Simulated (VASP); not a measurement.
These are PBE GGA with D3 dispersion (Becke-Johnson damping), VASP's PBE PAW potentials (set 64) (plane waves; VASP 6.6.1) values and carry that method's errors. For the first row: Run with 520 eV cut-off, 9×9×9 Γ-centred mesh, Gaussian smearing of 0.050 eV, potentials Be Se.

```csv
system,energy (eV/atom)
BeSe (zinc blende),-4.7447
Be atom,-0.0387
Se atom,-0.8863
```

Atoms are spin-polarised in a large box without symmetry, with the spin fixed by Hund's rule, and may not be in the lowest state of each functional; no zero-point energy is added.

Question: What is the cohesive energy per atom of BeSe?

Answer: The references average (1×(-0.0387) + 1×(-0.8863))/2 = -0.4625 eV, so the cohesive energy is -0.4625 − (-4.7447) = 4.282 eV/atom.
